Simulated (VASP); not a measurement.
Level of theory: PBE GGA, VASP's PBE PAW potentials (set 64) (plane waves; VASP 6.6.1).

VASP input:

### KPOINTS
```
kpoints
0
Gamma
  14 14 14
0 0 0
```

**POSCAR**
```
ZrN
1
    0.0000000000     2.2978447759     2.2978447759
    2.2978447759     0.0000000000     2.2978447759
    2.2978447759     2.2978447759    -0.0000000000
Zr N
1 1
Direct
  0.0000000000   0.0000000000   0.0000000000
  0.5000000000   0.5000000000   0.5000000000
```

**INCAR**
```
! general
SYSTEM   =  ZrN
PREC     =  Accurate
ENCUT    =  620   ! plane-wave cut-off (eV)
LREAL    =  F   ! projection in real space or not
LASPH    =  T

! electronic loop
EDIFF    =  1E-6   ! SCF stop (eV)
NELM     =  100   ! most electronic steps
ALGO     =  Normal   ! blocked Davidson
LMAXMIX  =  4

! smearing
ISMEAR   =  1   ! Methfessel-Paxton
SIGMA    =  0.1   ! width (eV)

! functional
GGA      =  PE   ! PBE

! ions
IBRION   =  2
NSW      =  40   ! most ionic steps
ISIF     =  3   ! ions, shape and volume
EDIFFG   =  -0.02

! output
LWAVE    =  F
LCHARG   =  F
```

POTCAR, in this order: Zr_sv N (PBE.64 set). Program: vasp_std.

Output of the run:

OUTCAR:
```
 ion  position               nearest neighbor table
   1  0.000  0.000  0.000-   2 2.30   2 2.30   2 2.30   2 2.30   2 2.30   2 2.30
   2  0.500  0.500  0.500-   1 2.30   1 2.30   1 2.30   1 2.30   1 2.30   1 2.30
  LATTYP: Found a face centered cubic cell.
 ALAT       =     4.5956895518
 Subroutine PRICEL returns:
 Original cell was already a primitive cell.
 Subroutine GETGRP returns: Found 48 space group operations
The static configuration has the point symmetry O_h .
The dynamic configuration has the point symmetry O_h .
 Subroutine INISYM returns: Found 48 space group operations
 Subroutine IBZKPT returns following result:
 Found    104 irreducible k-points:

 Following reciprocal coordinates:
            Coordinates               Weight
  0.000000  0.000000  0.000000      1.000000
  0.071429  0.000000  0.000000      8.000000
  0.142857  0.000000  0.000000      8.000000
  0.214286  0.000000  0.000000      8.000000
  0.285714  0.000000  0.000000      8.000000
  0.357143  0.000000  0.000000      8.000000
  0.428571  0.000000  0.000000      8.000000
  0.500000  0.000000  0.000000      4.000000
  0.071429  0.071429  0.000000      6.000000
  0.142857  0.071429  0.000000     24.000000
  0.214286  0.071429  0.000000     24.000000
  0.285714  0.071429  0.000000     24.000000
  0.357143  0.071429  0.000000     24.000000
  0.428571  0.071429  0.000000     24.000000
  0.500000  0.071429  0.000000     24.000000
 -0.428571  0.071429  0.000000     24.000000
 -0.357143  0.071429  0.000000     24.000000
 -0.285714  0.071429  0.000000     24.000000
 -0.214286  0.071429  0.000000     24.000000
 -0.142857  0.071429  0.000000     24.000000
 -0.071429  0.071429  0.000000     12.000000
  0.142857  0.142857  0.000000      6.000000
  0.214286  0.142857  0.000000     24.000000
  0.285714  0.142857  0.000000     24.000000
...
```

**OSZICAR**
```
       N       E                     dE             d eps       ncg     rms          rms(c)
DAV:   1     0.148171613109E+03    0.14817E+03   -0.10525E+04  2496   0.162E+03
DAV:   2    -0.155263962573E+02   -0.16370E+03   -0.15594E+03  2936   0.405E+02
DAV:   3    -0.235097733966E+02   -0.79834E+01   -0.78409E+01  3480   0.880E+01
DAV:   4    -0.238374681015E+02   -0.32769E+00   -0.32745E+00  3496   0.154E+01
DAV:   5    -0.238425211072E+02   -0.50530E-02   -0.50525E-02  3372   0.187E+00    0.219E+01
DAV:   6    -0.204551057770E+02    0.33874E+01   -0.17726E+01  3164   0.350E+01    0.898E+00
DAV:   7    -0.203915162852E+02    0.63589E-01   -0.12362E+00  3332   0.910E+00    0.628E+00
DAV:   8    -0.203772757960E+02    0.14240E-01   -0.22785E-01  2972   0.454E+00    0.114E+00
DAV:   9    -0.203693869198E+02    0.78889E-02   -0.60861E-02  3224   0.167E+00    0.474E-01
DAV:  10    -0.203691648399E+02    0.22208E-03   -0.37509E-03  2884   0.721E-01    0.184E-01
DAV:  11    -0.203691574357E+02    0.74042E-05   -0.33143E-04  3032   0.192E-01    0.296E-02
DAV:  12    -0.203691537100E+02    0.37257E-05   -0.86886E-06  3144   0.323E-02    0.583E-03
DAV:  13    -0.203691537207E+02   -0.10752E-07   -0.23683E-07  1736   0.581E-03
   1 F= -.20369154E+02 E0= -.20368809E+02  d E =-.203692E+02
```

**OUTCAR**
```
------------------------ aborting loop because EDIFF is reached ----------------------------------------
  FORCE on cell =-STRESS in cart. coord.  units (eV):
  Direction    XX          YY          ZZ          XY          YZ          ZX
  --------------------------------------------------------------------------------------
  Total        0.0000353      0.0000353      0.0000353      0.0000000      0.0000000      0.0000000
  in kB        0.0023275      0.0023275      0.0023275      0.0000000      0.0000000      0.0000000
  external PRESSURE =       0.0023275 kB  Pullay stress =       0.0000000 kB
  volume of cell :       24.27
      direct lattice vectors                 reciprocal lattice vectors
     0.000000000  2.297844776  2.297844776    -0.217595203  0.217595203  0.217595203
     2.297844776  0.000000000  2.297844776     0.217595203 -0.217595203  0.217595203
     2.297844776  2.297844776  0.000000000     0.217595203  0.217595203 -0.217595203
  FREE ENERGIE OF THE ION-ELECTRON SYSTEM (eV)
  ---------------------------------------------------
  free  energy   TOTEN  =       -20.3691537207 eV

  energy  without entropy=      -20.3681195533  energy(sigma->0) =      -20.36880900

 reached required accuracy - stopping structural energy minimisation
```
(Selected blocks of OUTCAR.)

The compound is ZrN in the rock salt structure. It was relaxed first. The electron count is odd and the run is not spin-polarised, which forces a metal.
